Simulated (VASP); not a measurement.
These are PBE GGA, VASP's PBE PAW potentials (set 64) (plane waves; VASP) values and carry that method's errors.

The input files of a VASP run:

### POSCAR
```
PbI2
1
    2.3392206601    -4.0516492040    -0.0000000000
    2.3392206601     4.0516492040     0.0000000000
    0.0000000000    -0.0000000000     7.6708364337
Pb I
1 2
Direct
  0.0000000000   0.0000000000   0.0000000000
  0.3333330000   0.6666670000   0.2424428455
  0.6666670000   0.3333330000   0.7575571545
```

INCAR:
```
EDIFF=1E-6   ! SCF stop (eV)
SIGMA=0.05
LASPH=.True.
ISMEAR=0   ! Gaussian
IBRION=2   ! conjugate gradients
GGA=PE   ! PBE
LREAL=.False.
LWAVE=.False.
SYSTEM=PbI2
ISIF=3
LMAXMIX=4   ! l cut-off of mixed one-centre charges
LCHARG=.False.
EDIFFG=-0.02   ! ionic stop
NSW=60
PREC=Accurate
NELM=100   ! most electronic steps
ALGO=Normal   ! blocked Davidson
ENCUT=400
```

### KPOINTS
```
Automatic mesh
0
Gamma
5 5 3
0 0 0
```

POTCAR, in this order: Pb_d I (PBE.64 set). Program: vasp_std.

The resulting files:

OSZICAR:
```
       N       E                     dE             d eps       ncg     rms          rms(c)
DAV:   1     0.215580349296E+03    0.21558E+03   -0.10133E+04   440   0.109E+03
DAV:   2     0.869720423665E+01   -0.20688E+03   -0.20270E+03   568   0.300E+02
DAV:   3    -0.825213560114E+01   -0.16949E+02   -0.16858E+02   494   0.938E+01
DAV:   4    -0.884139163806E+01   -0.58926E+00   -0.58848E+00   606   0.248E+01
DAV:   5    -0.885108819736E+01   -0.96966E-02   -0.96955E-02   516   0.227E+00    0.314E+00
DAV:   6    -0.862367823039E+01    0.22741E+00   -0.57141E-01   528   0.519E+00    0.214E+00
DAV:   7    -0.861603242646E+01    0.76458E-02   -0.21704E-01   506   0.238E+00    0.110E+00
DAV:   8    -0.861926088266E+01   -0.32285E-02   -0.27365E-02   440   0.157E+00    0.236E-01
DAV:   9    -0.861919062155E+01    0.70261E-04   -0.46755E-03   474   0.551E-01    0.994E-02
DAV:  10    -0.861933136745E+01   -0.14075E-03   -0.57030E-04   462   0.194E-01    0.329E-02
DAV:  11    -0.861935725989E+01   -0.25892E-04   -0.68985E-05   474   0.503E-02    0.140E-02
DAV:  12    -0.861935829179E+01   -0.10319E-05   -0.13644E-05   516   0.217E-02    0.518E-03
DAV:  13    -0.861935846493E+01   -0.17314E-06   -0.11902E-06   386   0.616E-03
   1 F= -.86193585E+01 E0= -.86193585E+01  d E =-.861936E+01
```

OUTCAR:
```
------------------------ aborting loop because EDIFF is reached ----------------------------------------
  FORCE on cell =-STRESS in cart. coord.  units (eV):
  Direction    XX          YY          ZZ          XY          YZ          ZX
  --------------------------------------------------------------------------------------
  Total       -0.0446269     -0.0446269     -0.0233017      0.0000000      0.0000000     -0.0000000
  in kB       -0.4917353     -0.4917354     -0.2567566      0.0000000      0.0000000     -0.0000000
  external PRESSURE =      -0.4134091 kB  Pullay stress =       0.0000000 kB
  volume of cell :      145.40
      direct lattice vectors                 reciprocal lattice vectors
     2.339220660 -4.051649204  0.000000000     0.213746402 -0.123406538  0.000000000
     2.339220660  4.051649204  0.000000000     0.213746402  0.123406538  0.000000000
     0.000000000  0.000000000  7.670836434     0.000000000  0.000000000  0.130363880
  FREE ENERGIE OF THE ION-ELECTRON SYSTEM (eV)
  ---------------------------------------------------
  free  energy   TOTEN  =        -8.6193584649 eV

  energy  without entropy=       -8.6193584649  energy(sigma->0) =       -8.61935846

 reached required accuracy - stopping structural energy minimisation
```
(Selected blocks of OUTCAR.)

### OUTCAR
```
 val. band max:        1.1551752992   @ k =   0.2000   0.0000   0.3333

 cond. band min:       3.6165316776   @ k =   0.0000   0.0000   0.3333


 Fermi energy:         1.4059969134

 k-point     1 :       0.0000    0.0000    0.0000
  band No.  band energies     occupation
      1     -14.7603      2.00000
      2     -14.7603      2.00000
      3     -14.7555      2.00000
      4     -14.7469      2.00000
      5     -14.7469      2.00000
      6     -10.4657      2.00000
      7      -9.9340      2.00000
      8      -5.3959      2.00000
      9       0.4218      2.00000
     10       0.4218      2.00000
     11       0.4614      2.00000
     12       0.5986      2.00000
     13       0.5995      2.00000
     14       0.5995      2.00000
     15       3.7266      0.00000
     16       4.6124      0.00000
     17       4.6124      0.00000
     18       7.2838      0.00000

 k-point     2 :       0.2000    0.0000    0.0000
  band No.  band energies     occupation
      1     -14.7704      2.00000
      2     -14.7581      2.00000
      3     -14.7529      2.00000
      4     -14.7476      2.00000
      5     -14.7443      2.00000
      6     -10.3215      2.00000
      7      -9.8697      2.00000
      8      -5.5417      2.00000
      9      -0.6308      2.00000
     10      -0.0863      2.00000
     11       0.0099      2.00000
     12       0.6319      2.00000
     13       0.6881      2.00000
     14       1.1027      2.00000
     15       4.1442      0.00000
     16       4.7645      0.00000
     17       4.8773      0.00000
     18       7.7249      0.00000

 k-point     3 :       0.4000    0.0000    0.0000
  band No.  band energies     occupation
      1     -14.7872      2.00000
      2     -14.7574      2.00000
      3     -14.7530      2.00000
      4     -14.7438      2.00000
      5     -14.7374      2.00000
      6     -10.0217      2.00000
      7      -9.7987      2.00000
      8      -5.8524      2.00000
      9      -1.2724      2.00000
...
```

Without a dispersion term in the relaxation, distances and binding between the weakly bound layers, chains or molecules are unreliable, and so is what depends on them. Unless said otherwise, spin-orbit coupling is left out, though it shifts the bands of the heavy elements here.

The compound is PbI2 in the 1T layered structure. It was relaxed first, which changed the volume by +16 %. The start is the result of an earlier pass.
